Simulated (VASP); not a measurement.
Data:

```
CELL_PARAMETERS angstrom
     10.93707     0.00000     0.00000
      0.00000    10.93707     0.00000
      0.00000     0.00000    10.93707
ATOMIC_POSITIONS crystal
  Si 0.50000 0.00000 0.00000
  Si 0.62500 0.12500 0.12500
  Si 0.75000 0.25000 0.00000
  Si 0.87500 0.37500 0.12500
  Si 0.75000 0.00000 0.25000
  Si 0.87500 0.12500 0.37500
  Si 0.00000 0.00000 0.00000
  Si 0.12500 0.12500 0.12500
  Si 0.25000 0.25000 0.00000
  Si 0.37500 0.37500 0.12500
  Si 0.50000 0.50000 0.00000
  Si 0.62500 0.62500 0.12500
  Si 0.75000 0.75000 0.00000
  Si 0.87500 0.87500 0.12500
  Si 0.25000 0.00000 0.25000
  Si 0.37500 0.12500 0.37500
  Si 0.49922 0.24691 0.24721
  Si 0.74721 0.50325 0.25174
  Si 0.87500 0.62500 0.37500
  Si 0.50000 0.00000 0.50000
  Si 0.62500 0.12500 0.62500
  Si 0.74608 0.24773 0.49566
  Si 0.87500 0.37500 0.62500
  Si 0.75000 0.00000 0.75000
  Si 0.87500 0.12500 0.87500
  Si 0.00000 0.50000 0.00000
  Si 0.12500 0.62500 0.12500
  Si 0.25000 0.75000 0.00000
  Si 0.37500 0.87500 0.12500
  Si 0.00000 0.25000 0.25000
  Si 0.12500 0.37500 0.37500
  Si 0.25000 0.50000 0.25000
  Si 0.37500 0.62500 0.37500
  Si 0.50000 0.75000 0.25000
  Si 0.62500 0.87500 0.37500
  Si 0.00000 0.00000 0.50000
  Si 0.12500 0.12500 0.62500
  Si 0.25000 0.25000 0.50000
  Si 0.37500 0.37500 0.62500
  Si 0.62500 0.62500 0.62500
  Si 0.75000 0.75000 0.50000
  Si 0.87500 0.87500 0.62500
  Si 0.25000 0.00000 0.75000
  Si 0.37500 0.12500 0.87500
  Si 0.50000 0.25000 0.75000
  Si 0.62500 0.37500 0.87500
  Si 0.75000 0.50000 0.75000
  Si 0.87500 0.62500 0.87500
  Si 0.00000 0.75000 0.25000
  Si 0.12500 0.87500 0.37500
  Si 0.00000 0.50000 0.50000
  Si 0.12500 0.62500 0.62500
  Si 0.25000 0.75000 0.50000
  Si 0.37500 0.87500 0.62500
  Si 0.00000 0.25000 0.75000
  Si 0.12500 0.37500 0.87500
  Si 0.25000 0.50000 0.75000
  Si 0.37500 0.62500 0.87500
  Si 0.50000 0.75000 0.75000
  Si 0.62500 0.87500 0.87500
  Si 0.00000 0.75000 0.75000
  Si 0.12500 0.87500 0.87500
  Sb 0.49741 0.50118 0.49679
```
Cell charge -1.

These are PBE GGA, VASP's PBE PAW potentials (set 64) (plane waves; VASP) values and carry that method's errors. Run with PREC = Normal, LREAL = Auto, ISYM = 0, NELECT = 254.0, EDIFF = 1E-5, 400 eV cut-off, 1×1×1 Γ-centred mesh, Gaussian smearing of 0.050 eV, potentials Si Sb. Starting moments (MAGMOM): 63*0.0317. The cell's moment is fixed (NUPDOWN = 2): this is the triplet, not the singlet expected as the ground state of this charge, which can relax to a different structure.

The cell is charged, with a uniform compensating background. The supercell is sampled at Γ alone, which is coarse: total energies, pressure and levels can be off, energies of defects by several tenths of an eV.

Question: The ions are relaxed. Predict the relaxed structure.

Answer: 
```
CELL_PARAMETERS angstrom
     10.93707     0.00000     0.00000
      0.00000    10.93707     0.00000
      0.00000     0.00000    10.93707
ATOMIC_POSITIONS crystal
  Si 0.50103 0.99935 0.99922
  Si 0.62280 0.12641 0.12620
  Si 0.74879 0.25109 0.00186
  Si 0.87326 0.37708 0.12643
  Si 0.74881 0.00203 0.25089
  Si 0.87327 0.12659 0.37693
  Si 0.99936 0.00024 0.00010
  Si 0.12341 0.12610 0.12597
  Si 0.24966 0.25054 0.00111
  Si 0.37517 0.37532 0.12647
  Si 0.49972 0.50009 0.00090
  Si 0.62440 0.62472 0.12644
  Si 0.74918 0.75015 0.00101
  Si 0.87363 0.87622 0.12608
  Si 0.24967 0.00118 0.25040
  Si 0.37505 0.12664 0.37522
  Si 0.49872 0.25074 0.25066
  Si 0.74893 0.50129 0.25082
  Si 0.87333 0.62478 0.37524
  Si 0.49970 0.00109 0.49991
  Si 0.62435 0.12657 0.62462
  Si 0.74902 0.25087 0.50131
  Si 0.87339 0.37539 0.62467
  Si 0.74919 0.00112 0.74996
  Si 0.87358 0.12623 0.87610
  Si 0.00037 0.49868 0.99932
  Si 0.12290 0.62519 0.12451
  Si 0.24953 0.75031 0.00025
  Si 0.37454 0.87699 0.12461
  Si 0.99783 0.25109 0.25093
  Si 0.12401 0.37534 0.37518
  Si 0.24800 0.50050 0.24906
  Si 0.37219 0.62765 0.36924
  Si 0.49932 0.75191 0.24909
  Si 0.62455 0.87589 0.37512
  Si 0.00041 0.99939 0.49847
  Si 0.12285 0.12460 0.62508
  Si 0.24789 0.24922 0.50041
  Si 0.37216 0.36942 0.62759
  Si 0.63059 0.62748 0.62735
  Si 0.75072 0.75199 0.50033
  Si 0.87519 0.87703 0.62519
  Si 0.24955 0.00032 0.75020
  Si 0.37445 0.12469 0.87694
  Si 0.49924 0.24915 0.75186
  Si 0.62452 0.37528 0.87571
  Si 0.75076 0.50051 0.75187
  Si 0.87518 0.62540 0.87695
  Si 0.99883 0.75009 0.25035
  Si 0.12560 0.87424 0.37458
  Si 0.99885 0.50016 0.50003
  Si 0.12454 0.62504 0.62489
  Si 0.25048 0.74946 0.50026
  Si 0.37492 0.87538 0.62483
  Si 0.99882 0.25045 0.75001
  Si 0.12553 0.37472 0.87424
  Si 0.25039 0.50039 0.74943
  Si 0.37486 0.62502 0.87525
  Si 0.49945 0.74926 0.74917
  Si 0.62494 0.87423 0.87408
  Si 0.99955 0.75034 0.75021
  Si 0.12459 0.87525 0.87514
  Sb 0.52939 0.47019 0.47014
```
Cell charge -1. The cell ends with 2.00 μB, on the first 30 sites 0.01 0.00 0.00 0.00 0.00 0.00 0.00 0.00 0.01 0.01 0.00 0.01 0.01 0.00 0.01 0.01 0.14 0.14 0.01 0.00 0.01 0.14 0.01 0.01 0.00 0.01 0.00 0.00 0.00 0.00 μB.

Question: How much energy does the relaxation gain?

Answer: The energy (σ→0) changes by -18.5 meV/atom, in 24 ionic steps.

The cell is a supercell with a defect, built from Si (diamond): Sb_Si-vac_Si, charge -1.
